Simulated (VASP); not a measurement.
Write the native input for VASP 6.6.1 that does the following.

```yaml
Task: single point
Functional: PBE
Potentials_or_basis: VASP PAW PBE potentials, release 64 (Tl_d, Ag)
Cutoff: 520 eV
k_mesh: 8 × 8 × 8
Occupations: fermi-dirac, width 0.05 eV
Spin: no spin polarisation
Further_INCAR_settings: ALGO = Normal; EDIFF = 1e-07; NBANDS = 19
```

The structure of TlAg lies in POSCAR:

```
TlAg
1.0
    0.0000000000      2.9811400000      2.9811400000
    2.9811400000      0.0000000000      2.9811400000
    2.9811400000      2.9811400000      0.0000000000
Tl Ag
1 1
Direct
    0.0007360000     -0.0035990000     -0.0027610000
    0.5238700000      0.4947660000      0.4890810000
```

The cell was built by a generator and needn't be a form met in nature.

The cell isn't the ideal one: atoms moved at random, drawn with an rms of 0.05 Å.

These files were run (other wordings do the same):

INCAR

```
SYSTEM = TlAg
ALGO     = Normal         ! electronic algorithm
EDIFF    = 1E-7           ! SCF threshold, eV
ENCUT    = 520            ! plane-wave cutoff, eV
GGA      = PE             ! functional
ISIF     = 2              ! what is computed and relaxed
ISMEAR   = -1             ! smearing method
LASPH    = .TRUE.         ! aspherical terms in the spheres
LCHARG   = .FALSE.        ! write CHGCAR
LREAL    = .FALSE.        ! projectors in reciprocal space
LWAVE    = .FALSE.        ! write WAVECAR
NBANDS   = 19             ! bands
NELM     = 100            ! most SCF steps
PREC     = Accurate       ! precision mode
SIGMA    = 0.05           ! smearing width, eV
```

KPOINTS

```
k-points
0
G
  8 8 8
  0 0 0
```

Potentials or basis: VASP PAW PBE potentials, release 64 (Tl_d, Ag).

Run with:

```sh
$ cat potpaw_PBE.64/Tl_d/POTCAR potpaw_PBE.64/Ag/POTCAR > POTCAR
$ mpirun -np 1 vasp_std > vasp.out
```

It gave:

| Item | Value |
| --- | --- |
| Pressure | -0.1 GPa |
| Largest force | 0.174 eV/Å |
| Band gap on the k mesh | none (metal or under the smearing width) |

Wall time 2.5 min on 1 thread of Intel(R) Xeon(R) Platinum 8488C (Sapphire Rapids), on a shared host, peak memory 0.39 GiB.
